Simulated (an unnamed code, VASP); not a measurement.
**InH in two plane-wave programs**

Aim: how closely do two programs agree when they are given the same cell, functional and k mesh? The cell is generated by rule, not measured, and may not be a known phase. The cell is taken from a series of runs on this material, whose earlier steps may have relaxed, scaled, displaced or heated it; both programs get it as it stands.

Calculated with the unnamed code; plane waves, with VASP 6.6.1 beside it; PBE.

The structure was built from a prototype and need not be the compound's stable phase.

## Step 1: Set-up

The structure is orthorhombic, space group Pmma (No. 51). The conventional cell has a = 8.980 Å, b = 3.175 Å, c = 4.490 Å, α = 90.00°, β = 90.00°, γ = 90.00°. In has 2 H at 2.57 Å nearest. In has 8 H at 2.75 to 2.76 Å nearest. Nearest to H lie 8 In at 2.75 Å. H has 2 In at 2.57 Å nearest. Farther neighbours are not listed.

## Step 2: unnamed code: single point, PBE, pair 1

The unnamed code runs on its default PAW (the set named soft_2) files.

With cell and atoms fixed, the geometry can't cause a difference; cores, projectors, grids and the points listed under the comparison can.

The input, input.yaml:

```yaml
crystal:
  lattice:
    - [3.1749981601, 0.0, 0.0]
    - [0.0, 3.1749981601, -3.1749981601]
    - [0.0, 6.3499963202, 6.3499963202]
  atoms:
    - { symbol: In, position: [0.0, 0.0004366126, 0.0] }
    - { symbol: In, position: [0.0, 0.5, 0.25] }
    - { symbol: In, position: [0.0, -0.0004366126, 0.5] }
    - { symbol: In, position: [0.0, 0.5, 0.75] }
    - { symbol: H, position: [0.5, 0.0, 0.25] }
    - { symbol: H, position: [0.5, 0.5489964038, 0.5] }
    - { symbol: H, position: [0.5, 0.0, 0.75] }
    - { symbol: H, position: [0.5, 0.4510035962, 0.0] }
kpoints:
  mp_grid: { grid: [10, 8, 4] }
hamiltonian:
  xc: pbe
scf:
  occupations: { method: methfessel_paxton, width: 0.15 }
output:
  forces: true
  stress: true
  eigenvalues: true
```

Started as:

```console
$ dft run input.yaml --threads 4 --pin off --max-ram 7168MiB --backend cpu --events-out ev --progress --plain --runs-dir out
```

Numbers of over 12 decimals in the logs are rounded to 6 here.

The log of the run:

```text
Engine: dft, aarch64-unknown-linux-gnu
Pseudopotentials: kind: paw
Pseudopotential: In, paw, valence charge 13, recommended cutoff 420 eV (normal), In.paw
Pseudopotential: H, paw, valence charge 1, recommended cutoff 420 eV (normal), H.paw
Functional definition: PBE
  parameter kappa = 0.804
  parameter beta = 0.066725
  exchange = pbe_x(kappa = kappa, mu = beta*pi^2/3)
  correlation = pbe_c(beta = beta)
Crystal: 8 atoms, lattice volume = 128.024 Å³
Basis set: ecut = 420 eV, 2511 PW (Γ), exchange–correlation on 48×64×128 points (8 copies of the dense FFT grid, shifted against one another)
Bands: 36, of which v1, the nominal top of the filled ones, is band 28 counted from 1 (27 counted from 0)
Symmetry: 8 space group operations
Space group: Pmma (ITA 51), of the structure as read, at distance tolerance 5.0e-5 Å
k-points: 90 of 320
Non-local potential: In, projectors of the file, l = 0: 2, l = 1: 2, l = 2: 2, l = 3: 2
Non-local potential: H, projectors of the file, l = 0: 2, l = 1: 1
PAW form: soft (Blöchl's): semilocal exchange-correlation on the pseudo side does not see the compensation charge
PAW one-centre angular grid: In, 590 points (default); XC on 64 Gauss nodes
PAW one-centre angular grid: H, 110 points (default); XC on 64 Gauss nodes
Initial density: superposition of atomic densities (neutral atoms: chi_scale 0, normalization atom), corrected by the library's trained network
Initial wavefunctions: pseudopotential atomic-orbital guess
Functional: x = pbe(κ = 0.804, μ = 0.219515), c = pbe(β = 0.066725)
SCF iter   1: F=—  HF=-22450.429349 eV  |F-HF|=—  |Δ(HF+E_count)|=         —  Δρ=1.01e-3  dr2=1.81e-3  ethr=1.77e-3  ⟨swp⟩=6.8  Hψ=13338  notcnv=0
preconditioner: auto → Kerker (q_TF=auto, 2.377 Å⁻¹)  [metal: Δε(μ)=0.015 eV  Ē_g=14.532 eV  σ=0.150 eV  W_gap=0.08  n_scr=22 (ndim 8)  ℏωp=24.6 eV  f_vac=0.000  D(μ)=2.68/eV (n_scr^D=10)]
SCF iter   2: F=—  HF=-22450.425121 eV  |F-HF|=—  |Δ(HF+E_count)|=   4.23e-3  S|Δr|=    0.00e0  Δρ=7.72e-4  dr2=1.06e-3  ethr=3.24e-6  ⟨swp⟩=2.0  Hψ=6391  notcnv=0
SCF iter   3: F=—  HF=-22450.425078 eV  |F-HF|=—  |Δ(HF+E_count)|=   4.21e-5  S|Δr|=    0.00e0  Δρ=3.79e-4  dr2=1.14e-4  ethr=1.90e-6  ⟨swp⟩=2.0  Hψ=5584  notcnv=0
SCF iter   4: F=—  HF=-22450.425060 eV  |F-HF|=—  |Δ(HF+E_count)|=   1.87e-5  S|Δr|=    0.00e0  Δρ=2.41e-4  dr2=4.32e-5  ethr=2.03e-7  ⟨swp⟩=1.3  Hψ=3593  notcnv=0
SCF iter   5: F=—  HF=-22450.425059 eV  |F-HF|=—  |Δ(HF+E_count)|=   1.21e-6  S|Δr|=    0.00e0  Δρ=7.21e-5  dr2=5.13e-6  ethr=7.71e-8  ⟨swp⟩=2.0  Hψ=5560  notcnv=0
SCF iter   6: F=—  HF=-22450.425057 eV  |F-HF|=—  |Δ(HF+E_count)|=   1.96e-6  S|Δr|=    0.00e0  Δρ=2.30e-5  dr2=4.77e-7  ethr=9.16e-9  ⟨swp⟩=2.1  Hψ=5440  notcnv=0
SCF iter   7: F=-22450.425056 eV  HF=-22450.425056 eV  |F-HF|=1.10e-8  |Δ(HF+E_count)|=   2.13e-7  S|Δr|=    0.00e0  Δρ=3.52e-6  dr2=1.20e-8  ethr=1.79e-10  ⟨swp⟩=7.8  Hψ=13489  notcnv=0
SCF 1 converged in 7 iterations: F = -22450.425056 eV  dr2 = 1.20e-8
  greatest PAW one-centre occupation: 0.983 electrons in one spin orbital (limit 2), on the In atom at site 1 (counted from 0), in its partial waves of l = 2
SCF converged after 7 iterations
Stability not checked: this state was not tested for a lower state beside it, because cold or Methfessel-Paxton smearing, or corrected tetrahedra, fill the levels in a way that the test cannot read (fill_not_monotonic; see scf.lower_state_search)
Free energy (F): -22450.425056 eV
Harris-Foulkes:  -22450.425056 eV  (|F-HF|=1.10e-8)
Internal energy: -22450.421268 eV  (E = F + TS)
E sigma→0 (E₀):  -22450.424109 eV
Entropy (-TS):   -0.003789 eV (-0.474 meV/atom)
Fermi energy:    8.181143 eV
Step filling:    the computed levels leave a gap of 0.0037 eV = 0.0 smearing widths at the electron count; against every level under it full and every level over it empty, smearing changes F+E_penalty+E_count by -1.815 meV and its σ→0 estimate by -0.867 meV
--- Per-component energies (eV) ---
  E_band       = -185.323245
  E_kinetic    = 1009.496827
  E_local      = -4695.148903  (includes V_loc(G=0)·N_el)
  E_nonlocal   = 1469.767572
  E_hartree    = 1832.620111
  E_xc         = -897.379335
  E_vxc        = -442.661894  (∫ρ·V_xc dr)
  E_paw        = -16606.800768  (= ΣΔE_a)
  E_vpaw       = -1192.021336  (= ΣTr[D̂ρ^β])
  E_aug_tail   = -0.003810  (compensation charges beyond the density's cutoff)
  E_ewald      = -4562.972962
  E_smearing   = -0.003789  (= −TS)
  E_closure    = -0.000000  (closes the sum)
  Σ components = -22450.425056   (vs F -22450.425056, Δ=0.00e0)
--- Forces (eV/Å), atoms counted from 1 ---
  atom   1  In     0.00000000     0.07799340    -0.07799340
  atom   2  In     0.00000000     0.00000000     0.00000000
  atom   3  In     0.00000000    -0.07799340     0.07799340
  atom   4  In     0.00000000     0.00000000     0.00000000
  atom   5  H     -0.00000000     0.00000000     0.00000000
  atom   6  H      0.00000000     0.10242171    -0.10242171
  atom   7  H      0.00000000     0.00000000     0.00000000
  atom   8  H      0.00000000    -0.10242171     0.10242171
  max |Σ_I F_I| component: 1.39e-17 eV/Å
--- Stress (GPa, compression-positive) ---
       -0.608266       0.000000      -0.000000
        0.000000       0.214606       0.188458
       -0.000000       0.188458       0.214606
  P = ⅓ Tr σ = -0.0597 GPa (-0.597 kbar)
--- Band table (eV; the first three rows and the last of 90) ---
  k-point 0: bands = [... 24 lower, 6.0204, 6.9162, 7.2562, 7.4643, 7.8843, 9.2786, 9.5713, 10.8148, ... 4 higher]
  k-point 1: bands = [... 24 lower, 6.1042, 6.7323, 7.3923, 8.3900, 8.4531, 8.7968, 10.0175, 10.9646, ... 4 higher]
  k-point 2: bands = [... 24 lower, 6.3591, 6.3591, 7.7761, 7.7761, 9.3202, 9.3202, 10.7576, 10.7576, ... 4 higher]
  k-point 89: bands = [... 24 lower, 4.9949, 4.9949, 5.3443, 5.3443, 8.4732, 8.4732, 9.1315, 9.1315, ... 4 higher]
```

Elapsed: 7 s, on 4 threads of Arm Neoverse V1, shared host.

Reading the cycles: dr2 is the Hartree energy of the density residual (eV), the measure of convergence; HF is the Harris–Foulkes estimate of the energy, which meets the free energy F at convergence.

The run ends at a pressure of -0.06 GPa, with forces up to 0.14 eV/Å.

## Step 3: VASP: single point, PBE, pair 1

The same cell, functional, mesh and smearing now go to VASP, with its own data sets.

Lines of VASP's logs that name or quote its potential files are left out.

The input, INCAR:

```
SYSTEM = InH
PREC = Accurate
ENCUT = 500
EDIFF = 1E-06
NELM = 120
ISMEAR = 1
SIGMA = 0.15
LREAL = .FALSE.
ALGO = Normal
GGA = PE
NBANDS = 36
LORBIT = 11
LWAVE = .FALSE.
LCHARG = .FALSE.
ISIF = 2
LASPH = .TRUE.
GGA_COMPAT = .FALSE.
KPAR = 2
```

The input, POSCAR:

```
InH
1.0
    3.1749981601      0.0000000000      0.0000000000
    0.0000000000      3.1749981601     -3.1749981601
    0.0000000000      6.3499963202      6.3499963202
In H
4 4
Direct
    0.0000000000      0.0004366126      0.0000000000
    0.0000000000      0.5000000000      0.2500000000
    0.0000000000      0.9995633874      0.5000000000
    0.0000000000      0.5000000000      0.7500000000
    0.5000000000      0.0000000000      0.2500000000
    0.5000000000      0.5489964038      0.5000000000
    0.5000000000      0.0000000000      0.7500000000
    0.5000000000      0.4510035962      0.0000000000
```

The input, KPOINTS:

```
Automatic mesh
0
Gamma
10 8 4
0 0 0
```

PAW data sets: In_d and H (PBE family, release 64).

Started as:

```console
$ mpirun -np 2 vasp_std
```

The log of the run:

```text
[banner, memory and clock lines left out]
running    2 mpi-ranks, on    1 nodes
 distrk:  each k-point on    1 cores,    2 groups
 distr:  one band on    1 cores,    1 groups

 POSCAR found type information on POSCAR InH
 POSCAR found :  2 types and       8 ions
 LDA part: xc-table for (Slater+PW92), standard interpolation
 POSCAR, INCAR and KPOINTS ok, starting setup
 FFT: planning ... GRIDC
 FFT: planning ... GRID_SOFT
 FFT: planning ... GRID
 WAVECAR not read
 entering main loop
       N       E                     dE             d eps       ncg     rms          rms(c)
DAV:   1     0.526107112973E+03    0.52611E+03   -0.25920E+04  6480   0.197E+03
DAV:   2     0.366004731826E+02   -0.48951E+03   -0.48145E+03  6480   0.475E+02
DAV:   3    -0.179104675003E+02   -0.54511E+02   -0.53529E+02  7564   0.181E+02
DAV:   4    -0.203969130727E+02   -0.24864E+01   -0.24745E+01  7432   0.412E+01
DAV:   5    -0.205091608118E+02   -0.11225E+00   -0.11223E+00  9972   0.704E+00    0.628E+00
DAV:   6    -0.194133827984E+02    0.10958E+01   -0.14013E+00  8280   0.917E+00    0.278E+00
DAV:   7    -0.193370435803E+02    0.76339E-01   -0.96394E-01  7640   0.379E+00    0.103E+00
DAV:   8    -0.193404528853E+02   -0.34093E-02   -0.11629E-01  7592   0.256E+00    0.348E-01
DAV:   9    -0.193366110285E+02    0.38419E-02   -0.12356E-02  8228   0.975E-01    0.153E-01
DAV:  10    -0.193368274457E+02   -0.21642E-03   -0.21868E-03  8644   0.413E-01    0.162E-01
DAV:  11    -0.193369502900E+02   -0.12284E-03   -0.38306E-04  8584   0.155E-01    0.710E-02
DAV:  12    -0.193368599200E+02    0.90370E-04   -0.20689E-04  9340   0.891E-02    0.165E-02
DAV:  13    -0.193368626727E+02   -0.27527E-05   -0.32977E-05  5588   0.371E-02    0.193E-02
DAV:  14    -0.193368628307E+02   -0.15806E-06   -0.27275E-06  5276   0.145E-02
   1 F= -.19336863E+02 E0= -.19335596E+02  d E =-.380087E-02
```

From OUTCAR (step 3):

```text
ion  position               nearest neighbor table
   1  0.000  0.000  0.000-   2 3.17   4 3.17   2 3.18   4 3.18
   2  0.000  0.500  0.250-   1 3.17   3 3.17   1 3.18   3 3.18
   3  0.000  1.000  0.500-   2 3.17   4 3.17   2 3.18   4 3.18
   4  0.000  0.500  0.750-   1 3.17   3 3.17   1 3.18   3 3.18
   5  0.500  0.000  0.250-
   6  0.500  0.549  0.500-
   7  0.500  0.000  0.750-
   8  0.500  0.451  0.000-

  LATTYP: Found a simple orthorhombic cell.
 ALAT       =     3.1749981601
 B/A-ratio  =     1.4142135624
 C/A-ratio  =     2.8284271247

 Subroutine GETGRP returns: Found  8 space group operations
 (whereof  4 operations were pure point group operations)

The static configuration has the point symmetry C_2v.
 The point group associated with its full space group is D_2h.

 Found     90 irreducible k-points:

   k-points           NKPTS =     90   k-points in BZ     NKDIM =     90   number of bands    NBANDS=     36

   dimension x,y,z NGX =    24 NGY =   36 NGZ =   70
   dimension x,y,z NGXF=    48 NGYF=   72 NGZF=  140

   ENCUT  =  500.0 eV  36.75 Ry    6.06 a.u.   5.79  8.19 16.37*2*pi/ulx,y,z

   NELECT =      56.0000    total number of electrons

 k-points in reciprocal lattice and weights: Automatic mesh
   0.00000000  0.00000000  0.00000000       0.003
   0.10000000  0.00000000  0.00000000       0.006
   0.20000000  0.00000000  0.00000000       0.006
   0.30000000  0.00000000  0.00000000       0.006
   0.40000000  0.00000000  0.00000000       0.006
   0.50000000  0.00000000  0.00000000       0.003
   0.00000000  0.12500000  0.00000000       0.006
   0.10000000  0.12500000  0.00000000       0.013
   0.20000000  0.12500000  0.00000000       0.013
[...]
0.40000000  0.50000000  0.50000000       0.006
   0.50000000  0.50000000  0.50000000       0.003

 average (electrostatic) potential at core
       1 -95.4940       2 -95.4920       3 -95.4940       4 -95.4920       5 -30.2750
       6 -30.3340       7 -30.2750       8 -30.3340

 E-fermi :   5.8625

 k-point     1 :       0.0000    0.0000    0.0000
  band No.  band energies     occupation
    ...
     25       3.7017      2.00000
     26       4.5984      2.00000
     27       4.9373      2.00000
     28       5.1457      2.00000
     29       5.5646      2.01674
     30       6.9611     -0.00000
     31       7.2526     -0.00000
     32       8.4956     -0.00000
     33      11.4444      0.00000
     34      11.9229      0.00000
    ...

 k-point     2 :       0.1000    0.0000    0.0000
  band No.  band energies     occupation
    ...
     25       3.8193      2.00000
     26       4.7344      2.00000
     27       5.1043      2.00000
     28       5.2201      2.00000
     29       5.6699      2.06993
     30       6.9502     -0.00000
     31       7.4171     -0.00000
     32       8.0496     -0.00000
     33      10.8502      0.00000
     34      11.0178      0.00000
    ...

 k-point     3 :       0.2000    0.0000    0.0000
  band No.  band energies     occupation
    ...
     25       4.2214      2.00000
     26       5.0641      2.00000
     27       5.3632      2.00003
     28       5.5871      2.02619
     29       5.8807      0.79652
     30       5.9583      0.12660
     31       7.8972     -0.00000
     32       7.9290     -0.00000
     33       9.0273      0.00000
     34       9.0792      0.00000
    ...

  Total       -0.5502958      0.1072558      0.1072558      0.0000000      0.1478328      0.0000000
  in kB       -6.8867819      1.3422727      1.3422727      0.0000000      1.8500817      0.0000000
  external PRESSURE =      -1.4007455 kB  Pullay stress =       0.0000000 kB

  energy-cutoff  :      500.00
  volume of cell :      128.02
      direct lattice vectors                 reciprocal lattice vectors
     3.174998160  0.000000000  0.000000000     0.314960812  0.000000000  0.000000000
     0.000000000  3.174998160 -3.174998160     0.000000000  0.157480406 -0.157480406
     0.000000000  6.349996320  6.349996320     0.000000000  0.078740203  0.078740203

 POSITION                                       TOTAL-FORCE (eV/Angst)
 -----------------------------------------------------------------------------------
      0.00000      0.00139     -0.00139         0.000000      0.077587     -0.077587
      0.00000      3.17500      0.00000         0.000000     -0.000000      0.000000
      0.00000      6.34861      0.00139         0.000000     -0.077587      0.077587
      0.00000      6.35000      3.17500         0.000000     -0.000000      0.000000
      1.58750      1.58750      1.58750         0.000000     -0.000000      0.000000
      1.58750      4.91806      1.43194         0.000000      0.101859     -0.101859
      1.58750      4.76250      4.76250         0.000000     -0.000000      0.000000
      1.58750      1.43194     -1.43194         0.000000     -0.101859      0.101859
 -----------------------------------------------------------------------------------
    total drift:                                0.000000      0.000000      0.000000

  FREE ENERGIE OF THE ION-ELECTRON SYSTEM (eV)
  ---------------------------------------------------
  free  energy   TOTEN  =       -19.3368628307 eV

  energy  without entropy=      -19.3330619609  energy(sigma->0) =      -19.33559587

 total charge
# of ion       s       p       d       tot
------------------------------------------
    1        1.051   0.374   9.864  11.289
    2        1.058   0.368   9.863  11.288
    3        1.051   0.374   9.864  11.289
    4        1.058   0.368   9.863  11.288
    5        0.437   0.005   0.000   0.441
    6        0.438   0.005   0.000   0.443
    7        0.437   0.005   0.000   0.441
    8        0.438   0.005   0.000   0.443
--------------------------------------------------
tot          5.966   1.503  39.452  46.922

[... 3 further parts left out ...]
```

The run ends at a pressure of -0.14 GPa, with forces up to 0.14 eV/Å.

## Step 4: Side by side

Known differences besides the potentials themselves: the cutoff is 420 eV in the unnamed code and 500 eV in VASP. Total energies have different zeros and are not compared.

The two programs side by side:

| quantity | unnamed code | VASP | difference |
| --- | --- | --- | --- |
| pressure (GPa) | -0.06 | -0.14 | +0.08 |

Forces (eV/Å; atoms numbered as in POSCAR):

| atom | unnamed code x, y, z | VASP x, y, z |
| --- | --- | --- |
| In1 | 0.000, 0.078, -0.078 | 0.000, 0.078, -0.078 |
| In2 | 0.000, 0.000, 0.000 | 0.000, 0.000, 0.000 |
| In3 | 0.000, -0.078, 0.078 | 0.000, -0.078, 0.078 |
| In4 | 0.000, 0.000, 0.000 | 0.000, 0.000, 0.000 |
| H5 | 0.000, 0.000, 0.000 | 0.000, 0.000, 0.000 |
| H6 | 0.000, 0.102, -0.102 | 0.000, 0.102, -0.102 |
| H7 | 0.000, 0.000, 0.000 | 0.000, 0.000, 0.000 |
| H8 | 0.000, -0.102, 0.102 | 0.000, -0.102, 0.102 |

The forces differ by 0.3 meV/Å r.m.s., which is 0.5 % of the r.m.s. force of 0.052 eV/Å (both taken over all components).

## Step 5: unnamed code: single point, PBE, pair 2

A single point takes one fixed geometry, so differences don't come from the geometry; what else differs is listed under the comparison.

The cell is taken from a series of runs on this material, whose earlier steps may have relaxed, scaled, displaced or heated it; both programs get it as it stands.

input.yaml, the sections that differ from step 2:

```yaml
crystal:
  lattice:
    - [3.1749981601, 0.0, 0.0]
    - [0.0, 3.1749981601, -3.1749981601]
    - [0.0, 6.3499963202, 6.3499963202]
  atoms:
    - { symbol: In, position: [0.0, 0.0006350728, 0.0] }
    - { symbol: In, position: [0.0, 0.5, 0.25] }
    - { symbol: In, position: [0.0, -0.0006350728, 0.5] }
    - { symbol: In, position: [0.0, 0.5, 0.75] }
    - { symbol: H, position: [0.5, 0.0, 0.25] }
    - { symbol: H, position: [0.5, 0.5712674964, 0.5] }
    - { symbol: H, position: [0.5, 0.0, 0.75] }
    - { symbol: H, position: [0.5, 0.4287325036, 0.0] }
# kpoints, hamiltonian, scf, output: as in step 2
```

Started as:

```console
$ dft run input.yaml --threads 4 --pin off --max-ram 7168MiB --backend cpu --events-out ev --progress --plain --runs-dir out
```

The log of the run:

```text
[...]
Crystal: 8 atoms, lattice volume = 128.024 Å³
Basis set: ecut = 420 eV, 2511 PW (Γ), exchange–correlation on 48×64×128 points (8 copies of the dense FFT grid, shifted against one another)
Bands: 36, of which v1, the nominal top of the filled ones, is band 28 counted from 1 (27 counted from 0)
Symmetry: 8 space group operations
[...]
k-points: 90 of 320
[...]
k-point 0: bands = [... 24 lower, 6.0692, 6.7570, 7.2557, 7.4761, 8.1458, 9.0928, 9.5710, 11.1310, ... 4 higher]
  k-point 1: bands = [... 24 lower, 6.1466, 6.6644, 7.3869, 8.2414, 8.6358, 8.8197, 10.0193, 11.1669, ... 4 higher]
  k-point 2: bands = [... 24 lower, 6.3770, 6.3770, 7.6993, 7.6993, 9.4612, 9.4612, 10.7026, 10.7026, ... 4 higher]
  k-point 89: bands = [... 24 lower, 5.0088, 5.0088, 5.4580, 5.4580, 8.3435, 8.3435, 9.2809, 9.2809, ... 4 higher]
[key lines of the parts left out:]
SCF converged after 7 iterations
Free energy (F): -22450.459168 eV
Fermi energy:    8.175452 eV
P = ⅓ Tr σ = 0.0697 GPa (0.697 kbar)
```

Run time: 6.5 s. Hardware: 4 threads of Arm Neoverse V1, shared host.

The run ends at a pressure of 0.07 GPa, with forces up to 0.20 eV/Å.

(Part 1 of 2 ends here.)

[Lines on the potential files, build, host, timing and source positions are cut from VASP's logs without a mark.]

[Logs are printed without paths, hosts, clocks, repeated set-up lines and the standing remarks that a program may print on its own settings, such as how far it seeks lower states.]

[Hosts, paths, dates, database ids (printed as entryN), source tags and the programs' standing remarks are cut or masked in the printed files.]

[VASP runs that did not converge can be left out without a line of their own.]
